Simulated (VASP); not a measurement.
# BaTiO3 with PBE: from relaxation to properties, part 2 of 9

How well does PBE reproduce what experiment finds for BaTiO3? The cell is relaxed first, and properties follow on it. The start is a cell from a database of measured crystal structures.

VASP 6.6.1, plane waves and PAW; the level of theory is named at each step.

So far, gap on the k-mesh (eV): step 2 (full relaxation (PBE)) 1.87. The relaxed cell has a = 3.998, c = 4.214 Å (conventional setting).

## Step 3: Second relaxation

Level of this step: PBE; plane waves and PAW (Ba_sv, Ti_sv, O) (VASP).

The basis stayed that of the start cell while the cell moved. A rerun from the cell reached resets it; the error of the finite cutoff stays. The mesh changes with the cell too.

File INCAR:

```
SYSTEM = BaTiO3
PREC = Accurate
ENCUT = 520
EDIFF = 1E-06
NELM = 100
ISMEAR = 0
SIGMA = 0.05
LREAL = .FALSE.
ALGO = Normal
GGA = PE
NBANDS = 26
LASPH = .TRUE.
LORBIT = 11
LWAVE = .FALSE.
LCHARG = .FALSE.
KPAR = 4
IBRION = 2
NSW = 60
ISIF = 3
EDIFFG = -0.01
```

File POSCAR:

```
BaTiO3
1.0
    3.9978499336      0.0000000000      0.0000000000
    0.0000000000      3.9978499336      0.0000000000
    0.0000000000      0.0000000000      4.2140780566
Ba Ti O
1 1 3
Direct
    0.0000000000      0.0000000000      0.0129256434
    0.5000000000      0.5000000000      0.5317735475
    0.5000000000      0.5000000000      0.9629963189
    0.5000000000      0.0000000000      0.4846522451
    0.0000000000      0.5000000000      0.4846522451
```

File KPOINTS:

```
Automatic mesh
0
Gamma
7 7 6
0 0 0
```

The projector-augmented-wave data sets are Ba_sv, Ti_sv and O (PBE family, release 64).

Launch:

```sh
mpirun -np 4 vasp_std
```

The program printed:

```text
[... set-up lines as in an earlier step ...]
 entering main loop
       N       E                     dE             d eps       ncg     rms          rms(c)
DAV:   1     0.442578938688E+03    0.44258E+03   -0.20996E+04  2080   0.165E+03
DAV:   2    -0.609823681511E+00   -0.44319E+03   -0.42783E+03  2442   0.449E+02
DAV:   3    -0.485150806305E+02   -0.47905E+02   -0.47644E+02  2928   0.143E+02
DAV:   4    -0.506870443107E+02   -0.21720E+01   -0.21691E+01  3104   0.272E+01
DAV:   5    -0.507572580350E+02   -0.70214E-01   -0.70201E-01  2958   0.361E+00    0.231E+01
DAV:   6    -0.402907220936E+02    0.10467E+02   -0.66890E+01  3196   0.721E+01    0.102E+01
DAV:   7    -0.402431675473E+02    0.47555E-01   -0.13262E+01  2842   0.270E+01    0.686E+00
DAV:   8    -0.400426943098E+02    0.20047E+00   -0.75881E-01  2754   0.792E+00    0.354E+00
DAV:   9    -0.400675818460E+02   -0.24888E-01   -0.40547E-01  3030   0.576E+00    0.154E+00
DAV:  10    -0.400483360490E+02    0.19246E-01   -0.14806E-01  2816   0.395E+00    0.547E-01
DAV:  11    -0.400450829514E+02    0.32531E-02   -0.12135E-02  2826   0.825E-01    0.254E-01
DAV:  12    -0.400444776867E+02    0.60526E-03   -0.45611E-03  2386   0.390E-01    0.453E-02
DAV:  13    -0.400444710508E+02    0.66359E-05   -0.29378E-04  2532   0.138E-01    0.236E-02
DAV:  14    -0.400444732266E+02   -0.21758E-05   -0.50247E-05  3048   0.542E-02    0.212E-02
DAV:  15    -0.400444717958E+02    0.14307E-05   -0.32016E-05  2890   0.593E-02    0.874E-03
DAV:  16    -0.400444711540E+02    0.64180E-06   -0.47243E-06  2058   0.224E-02
   1 F= -.40044471E+02 E0= -.40044471E+02  d E =-.400445E+02
 curvature:   0.00 expect dE= 0.000E+00 dE for cont linesearch  0.000E+00
 trial: gam= 0.00000 g(F)=  0.189E-05 g(S)=  0.803E-04 ort = 0.000E+00 (trialstep = 0.100E+01)
 search vector abs. value=  0.822E-04
 bond charge predicted
       N       E                     dE             d eps       ncg     rms          rms(c)
DAV:   1    -0.400450961053E+02   -0.62431E-03   -0.17701E-02  2562   0.128E+00    0.202E-01
DAV:   2    -0.400445690774E+02    0.52703E-03   -0.18309E-03  2586   0.394E-01    0.667E-02
DAV:   3    -0.400445061298E+02    0.62948E-04   -0.53702E-04  2406   0.132E-01    0.312E-02
DAV:   4    -0.400444939137E+02    0.12216E-04   -0.10681E-04  3074   0.801E-02    0.150E-02
DAV:   5    -0.400444961962E+02   -0.22825E-05   -0.18406E-05  3034   0.274E-02    0.982E-03
DAV:   6    -0.400444974723E+02   -0.12761E-05   -0.71646E-06  2454   0.139E-02    0.736E-03
DAV:   7    -0.400444976404E+02   -0.16811E-06   -0.20595E-06  2200   0.881E-03
   2 F= -.40044498E+02 E0= -.40044498E+02  d E =-.264864E-04
[...]
3 F= -.40044501E+02 E0= -.40044501E+02  d E =-.296869E-04
[...]
4 F= -.40044501E+02 E0= -.40044501E+02  d E =-.302656E-04
 curvature:  -0.33 expect dE=-0.968E-05 dE for cont linesearch -0.533E-07
 trial: gam= 0.31540 g(F)=  0.244E-04 g(S)=  0.522E-05 ort = 0.366E-05 (trialstep = 0.931E+00)
 search vector abs. value=  0.401E-04
 bond charge predicted
       N       E                     dE             d eps       ncg     rms          rms(c)
DAV:   1    -0.400445259305E+02   -0.24570E-04   -0.69105E-03  2422   0.920E-01    0.442E-02
DAV:   2    -0.400445365606E+02   -0.10630E-04   -0.53226E-04  2160   0.176E-01    0.297E-02
DAV:   3    -0.400445307161E+02    0.58445E-05   -0.53632E-05  2888   0.531E-02    0.146E-02
DAV:   4    -0.400445274008E+02    0.33153E-05   -0.11023E-05  3062   0.317E-02    0.793E-03
DAV:   5    -0.400445268794E+02    0.52139E-06   -0.16256E-06  1708   0.106E-02
   5 F= -.40044527E+02 E0= -.40044527E+02  d E =-.254598E-04
 ZBRENT: can't locate minimum, use default step
 trial-energy change:   -0.000025  1 .order   -0.000025   -0.000029   -0.000022
 step:   3.7231(harm=  3.8136)  dis= 0.00279  next Energy=   -40.044560 (dE=-0.586E-04)
 reached required accuracy - stopping structural energy minimisation
```

Elapsed: 23 s, on 4 MPI ranks of Intel Xeon 6975P-C (Granite Rapids), shared host; peak memory 0.9 GiB; 89 s of CPU time.

OUTCAR, selected parts (step 3):

```text
  LATTYP: Found a simple tetragonal cell.
 ALAT       =     3.9978499336
 C/A-ratio  =     1.0540861029

The static configuration has the point symmetry C_4v.

 Found     40 irreducible k-points:

   dimension x,y,z NGX =    30 NGY =   30 NGZ =   32
   dimension x,y,z NGXF=    60 NGYF=   60 NGZF=   64

   ENCUT  =  520.0 eV  38.22 Ry    6.18 a.u.   7.43  7.43  7.84*2*pi/ulx,y,z

   NELECT =      40.0000    total number of electrons

 E-fermi :   3.8467

 k-point     1 :       0.0000    0.0000    0.0000
  band No.  band energies     occupation
    ...
     16       1.9440      2.00000
     17       2.3643      2.00000
     18       2.7305      2.00000
     19       3.1067      2.00000
     20       3.1067      2.00000
     21       5.4399      0.00000
     22       6.0693      0.00000
     23       6.0693      0.00000
     24       7.6064      0.00000
     25       7.8144      0.00000
    ...

 k-point     2 :       0.1429    0.0000    0.0000
  band No.  band energies     occupation
    ...
     16       1.8227      2.00000
     17       2.2958      2.00000
     18       2.5580      2.00000
     19       2.8638      2.00000
     20       2.9533      2.00000
     21       5.7997      0.00000
     22       6.0795      0.00000
     23       6.0930      0.00000
     24       7.7589      0.00000
     25       8.1501      0.00000
    ...

  Total       -0.0166202     -0.0166202      0.0381653      0.0000000      0.0000000      0.0000000
  in kB       -0.3948831     -0.3948831      0.9067781      0.0000000      0.0000000      0.0000000
  external PRESSURE =       0.0390040 kB  Pullay stress =       0.0000000 kB

  energy-cutoff  :      520.00
  volume of cell :       67.43
      direct lattice vectors                 reciprocal lattice vectors
     3.998717862  0.000000000  0.000000000     0.250080159  0.000000000  0.000000000
     0.000000000  3.998717862 -0.000000000     0.000000000  0.250080159 -0.000000000
     0.000000000  0.000000000  4.217323179     0.000000000  0.000000000  0.237117232

 POSITION                                       TOTAL-FORCE (eV/Angst)
 -----------------------------------------------------------------------------------
      0.00000      0.00000      0.05469         0.000000      0.000000      0.004919
      1.99936      1.99936      2.24348         0.000000      0.000000      0.003927
      1.99936      1.99936      4.06028         0.000000     -0.000000     -0.006923
      1.99936      0.00000      2.04392         0.000000     -0.000000     -0.000961
      3.99872      1.99936      2.04392         0.000000     -0.000000     -0.000961
 -----------------------------------------------------------------------------------
    total drift:                                0.000000      0.000000      0.001575

  FREE ENERGIE OF THE ION-ELECTRON SYSTEM (eV)
  ---------------------------------------------------
  free  energy   TOTEN  =       -40.0445268794 eV

  energy  without entropy=      -40.0445268794  energy(sigma->0) =      -40.04452688

 total charge
# of ion       s       p       d       tot
------------------------------------------
    1        2.005   5.645   0.300   7.950
    2        2.216   6.256   1.762  10.234
    3        1.570   3.452   0.000   5.022
    4        1.562   3.456   0.000   5.018
    5        1.562   3.456   0.000   5.018
--------------------------------------------------
tot          8.915  22.264   2.063  33.242

[... 3 parts as in an earlier step ...]

[... 7 further parts left out ...]
```

Little changed from the start: no atom moved by 0.005 Å and no cell edge by 0.1 %.

This step gave:

* Fermi energy: 3.847 eV
* pressure: 0.003900 GPa
* valence top at k: 0.4286, 0.4286, 0.3333
* SCF cycles over all ionic steps: 35
* gap on the k-mesh: 1.871 eV

It ends with a largest force of 0.007 eV/Å and a pressure of 0.00 GPa. The volume moved by only 0.12 %, so the volume is settled.

## Step 4: Density, ELF and potential (PBE)

A single point on the relaxed cell gives a clean self-consistent state, with density, ELF and potential written out.

INCAR, as its differences from that of step 3:

```diff
@@ -14,7 +14,5 @@
 LWAVE = .FALSE.
-LCHARG = .FALSE.
-KPAR = 4
-IBRION = 2
-NSW = 60
-ISIF = 3
-EDIFFG = -0.01
+LCHARG = .TRUE.
+ISIF = 2
+LELF = .TRUE.
+LVHAR = .TRUE.
```

File POSCAR:

```
BaTiO3
1.0
    3.9987178624      0.0000000000      0.0000000000
    0.0000000000      3.9987178624      0.0000000000
    0.0000000000      0.0000000000      4.2173231794
Ba Ti O
1 1 3
Direct
    0.0000000000      0.0000000000      0.0129689622
    0.5000000000      0.5000000000      0.5319687985
    0.5000000000      0.5000000000      0.9627634873
    0.5000000000      0.0000000000      0.4846493760
    0.0000000000      0.5000000000      0.4846493760
```

KPOINTS is that of step 3.

Launch:

```sh
mpirun -np 4 vasp_std
```

The program printed:

```text
[banner, memory and clock lines left out]
running    4 mpi-ranks, on    1 nodes
 distrk:  each k-point on    4 cores,    1 groups
 distr:  one band on    1 cores,    4 groups

 POSCAR found type information on POSCAR BaTiO
 POSCAR found :  3 types and       5 ions
 LDA part: xc-table for (Slater+PW92), standard interpolation
|                                                                             |
|           W    W    AA    RRRRR   N    N  II  N    N   GGGG   !!!           |
|           W    W   A  A   R    R  NN   N  II  NN   N  G    G  !!!           |
|           W    W  A    A  R    R  N N  N  II  N N  N  G       !!!           |
|           W WW W  AAAAAA  RRRRR   N  N N  II  N  N N  G  GGG   !            |
|           WW  WW  A    A  R   R   N   NN  II  N   NN  G    G                |
|           W    W  A    A  R    R  N    N  II  N    N   GGGG   !!!           |
|                                                                             |
|     The number of bands has been changed from the values supplied in        |
|     The orbitals not found in the WAVECAR file will be initialized with     |
|     random numbers, which is usually adequate. For correlated               |
|     calculations, however, you should redo the groundstate calculation.     |
|     I found NBANDS = 26. Now, NBANDS = 28.                                  |
|                                                                             |

 POSCAR, INCAR and KPOINTS ok, starting setup
 FFT: planning ... GRIDC
 FFT: planning ... GRID_SOFT
 FFT: planning ... GRID
 WAVECAR not read
 entering main loop
       N       E                     dE             d eps       ncg     rms          rms(c)
DAV:   1     0.436127636223E+03    0.43613E+03   -0.20844E+04  2240   0.154E+03
DAV:   2    -0.466580014654E+01   -0.44079E+03   -0.42037E+03  2624   0.425E+02
DAV:   3    -0.485075543886E+02   -0.43842E+02   -0.43467E+02  3068   0.133E+02
DAV:   4    -0.506930779383E+02   -0.21855E+01   -0.21808E+01  3456   0.253E+01
DAV:   5    -0.507570839830E+02   -0.64006E-01   -0.63998E-01  2992   0.333E+00    0.231E+01
DAV:   6    -0.403552764251E+02    0.10402E+02   -0.57245E+01  3364   0.670E+01    0.103E+01
DAV:   7    -0.402536152323E+02    0.10166E+00   -0.11968E+01  3028   0.256E+01    0.702E+00
DAV:   8    -0.400513121199E+02    0.20230E+00   -0.62781E-01  2700   0.710E+00    0.378E+00
DAV:   9    -0.400809214786E+02   -0.29609E-01   -0.46645E-01  3300   0.617E+00    0.182E+00
DAV:  10    -0.400490386458E+02    0.31883E-01   -0.16667E-01  2856   0.396E+00    0.584E-01
DAV:  11    -0.400451464630E+02    0.38922E-02   -0.15087E-02  3048   0.103E+00    0.238E-01
DAV:  12    -0.400445801778E+02    0.56629E-03   -0.29669E-03  2520   0.358E-01    0.408E-02
DAV:  13    -0.400446307672E+02   -0.50589E-04   -0.18711E-04  2692   0.110E-01    0.478E-02
DAV:  14    -0.400445984865E+02    0.32281E-04   -0.85450E-05  2656   0.962E-02    0.123E-02
DAV:  15    -0.400445995889E+02   -0.11023E-05   -0.18322E-05  3276   0.323E-02    0.415E-03
DAV:  16    -0.400445997553E+02   -0.16642E-06   -0.13890E-06  1600   0.103E-02
   1 F= -.40044600E+02 E0= -.40044600E+02  d E =-.157365E-13
```

Elapsed: 11 s, on 4 MPI ranks; peak memory 0.6 GiB; 41 s of CPU time.

OUTCAR, selected parts (step 4):

```text
  LATTYP: Found a simple tetragonal cell.
 ALAT       =     3.9987178624
 C/A-ratio  =     1.0546688525

The static configuration has the point symmetry C_4v.

 Found     40 irreducible k-points:

   k-points           NKPTS =     40   k-points in BZ     NKDIM =     40   number of bands    NBANDS=     28

   NELECT =      40.0000    total number of electrons

 E-fermi :   3.8190

 k-point     1 :       0.0000    0.0000    0.0000
  band No.  band energies     occupation
    ...
     16       1.9442      2.00000
     17       2.3645      2.00000
     18       2.7306      2.00000
     19       3.1070      2.00000
     20       3.1070      2.00000
     21       5.4391      0.00000
     22       6.0686      0.00000
     23       6.0686      0.00000
     24       7.6055      0.00000
     25       7.8135      0.00000
    ...

 k-point     2 :       0.1429    0.0000    0.0000
  band No.  band energies     occupation
    ...
     16       1.8230      2.00000
     17       2.2960      2.00000
     18       2.5582      2.00000
     19       2.8640      2.00000
     20       2.9535      2.00000
     21       5.7990      0.00000
     22       6.0787      0.00000
     23       6.0923      0.00000
     24       7.7580      0.00000
     25       8.1492      0.00000
    ...

  Total       -0.0136652     -0.0136652      0.0309535      0.0000000      0.0000000      0.0000000
  in kB       -0.3246750     -0.3246750      0.7354310      0.0000000      0.0000000      0.0000000
  external PRESSURE =       0.0286937 kB  Pullay stress =       0.0000000 kB

  energy-cutoff  :      520.00
  volume of cell :       67.43
      direct lattice vectors                 reciprocal lattice vectors
     3.998717862  0.000000000  0.000000000     0.250080159  0.000000000  0.000000000
     0.000000000  3.998717862  0.000000000     0.000000000  0.250080159  0.000000000
     0.000000000  0.000000000  4.217323179     0.000000000  0.000000000  0.237117232

 POSITION                                       TOTAL-FORCE (eV/Angst)
 -----------------------------------------------------------------------------------
      0.00000      0.00000      0.05469         0.000000     -0.000000      0.004952
      1.99936      1.99936      2.24348        -0.000000     -0.000000      0.004705
      1.99936      1.99936      4.06028        -0.000000      0.000000     -0.008020
      1.99936      0.00000      2.04392        -0.000000     -0.000000     -0.000818
      0.00000      1.99936      2.04392        -0.000000     -0.000000     -0.000818
 -----------------------------------------------------------------------------------
    total drift:                                0.000000      0.000000      0.000293

  FREE ENERGIE OF THE ION-ELECTRON SYSTEM (eV)
  ---------------------------------------------------
  free  energy   TOTEN  =       -40.0445997553 eV

  energy  without entropy=      -40.0445997553  energy(sigma->0) =      -40.04459976

 total charge
# of ion       s       p       d       tot
------------------------------------------
    1        2.005   5.645   0.300   7.950
    2        2.216   6.256   1.763  10.235
    3        1.570   3.452   0.000   5.022
    4        1.562   3.456   0.000   5.018
    5        1.562   3.456   0.000   5.018
--------------------------------------------------
tot          8.915  22.263   2.063  33.242

[... 4 parts as in an earlier step ...]

[... 6 further parts left out ...]
```

This step gave:

```yaml
scf_cycles: 16
bands: 28
fermi_energy: 3.819 eV
pressure: 0.002869 GPa
gap_on_the_k_mesh: 1.870 eV
least_direct_gap_on_the_k_mesh: 2.332 eV
```

Valence electrons inside each PAW sphere by angular momentum. Sphere charges, by row:

| atom | s (e) | p (e) | d (e) | tot (e) |
| --- | --- | --- | --- | --- |
| Ba1 | 2.005 | 5.645 | 0.3 | 7.95 |
| Ti2 | 2.216 | 6.256 | 1.763 | 10.23 |
| O3 | 1.57 | 3.452 | 0 | 5.022 |
| O4 | 1.562 | 3.456 | 0 | 5.018 |
| O5 | 1.562 | 3.456 | 0 | 5.018 |

ELF in the ac plane at fractional y = 0.500, with atoms of Ti and O within 0.2 Å of it. It is the smooth field of the valence electrons, not physical close to the nuclei.

Ten even steps from '_' (0.01) to '@' (0.97), each cell a mean:
```
____..==##%%**==**%%**--____
______--**%%####%%%%++::____
....__..--++******++--..__..
++==::......::::::..__..--==
%%##++....::++++==::__::**##
##%%##--::**@@@@%%==..==%%%%
==####==::**@@@@@@++::++%%**
++##%%==..==##%%##--::++%%**
%%%%##==..::==++--....++%%%%
####++::____......____--**##
====::____..::::::..__..::==
..______::++######++::______
______::**%%%%%%%%##++..____
______==##%%##++##%%**::____
```
Columns run along a (4.0 Å), rows up along c (4.2 Å). Atoms in or near the plane, at fractional coordinates: Ti at (0.50, 0.53), O at (0.50, 0.96), O at (0.00, 0.48).

Valence density in the ac plane at fractional y = 0.500, with atoms of Ti and O within 0.2 Å of it. It is the smooth field of the valence electrons, not physical close to the nuclei.

Values in e/Å³, 14 rows by 14 columns, each cell a mean:
```
 0  0  0  0  1  3  6  7  5  2  0  0  0  0
 0  0  0  0  1  2  4  5  3  1  0  0  0  0
 0  0  0  0  0  1  1  2  1  1  0  0  0  0
 0  0  0  0  0  1  1  1  1  0  0  0  0  0
 1  1  0  0  0  2  3  4  3  1  0  0  1  1
 4  3  1  1  1  4  9 11  8  3  1  1  2  3
 7  5  2  1  1  5 10 13  9  3  1  1  3  6
 7  5  2  1  1  3  6  7  5  2  1  1  2  5
 3  2  1  0  0  1  2  2  2  1  0  1  1  3
 1  1  0  0  0  0  0  0  0  0  0  0  0  1
 0  0  0  0  0  0  0  0  0  0  0  0  0  0
 0  0  0  0  0  0  1  1  1  0  0  0  0  0
 0  0  0  0  0  1  2  3  2  1  0  0  0  0
 0  0  0  0  1  2  5  6  4  2  0  0  0  0
```
Columns run along a (4.0 Å), rows up along c (4.2 Å). Atoms in or near the plane, at fractional coordinates: Ti at (0.50, 0.53), O at (0.50, 0.96), O at (0.00, 0.48).

Electrostatic potential energy in the ac plane at fractional y = 0.500, with atoms of Ti and O within 0.2 Å of it. With pseudopotentials it is smooth inside the atoms' cores, unlike the true potential.

Ten even steps from '_' (-60 eV) to '@' (4 eV), each cell a mean:
```
@@@@@@@@@@++......##@@@@@@@@
@@@@@@@@@@##--::==%%@@@@@@@@
@@@@@@@@@@%%%%##%%@@@@@@@@@@
@@@@@@@@@@##**++**%%@@@@@@@@
%%@@@@@@##==::..::++%%@@@@@@
::++%%%%++..______--##%%##==
....**%%++..______::**%%++..
..::##%%**::____..==##%%++..
==**@@@@%%++==--==**%%@@%%++
@@@@@@@@@@%%%%##%%%%@@@@@@@@
@@@@@@@@@@@@@@@@@@@@@@@@@@@@
@@@@@@@@@@@@@@@@@@@@@@@@@@@@
@@@@@@@@@@%%++==**@@@@@@@@@@
@@@@@@@@@@**....::##@@@@@@@@
```
Columns run along a (4.0 Å; values clipped at the 3rd and 97th percentile), rows up along c (4.2 Å). Atoms in or near the plane, at fractional coordinates: Ti at (0.50, 0.53), O at (0.50, 0.96), O at (0.00, 0.48).

In this run the pressure is 0.00 GPa, small enough to go on.

(Part 2 of 9 ends here.)

[Lines on the potential files, build, host, timing and source positions are cut from VASP's logs without a mark.]

[Logs are printed without paths, hosts, clocks, repeated set-up lines and the standing remarks that a program may print on its own settings, such as how far it seeks lower states.]

[Hosts, paths, dates, database ids (printed as entryN), source tags and the programs' standing remarks are cut or masked in the printed files.]

[A measured line is paired with the nearest computed mode of its activity, which favours agreement.]

[In band tables of VASP the shares of atoms and orbitals are scaled to a sum of 1 inside the atoms' spheres.]
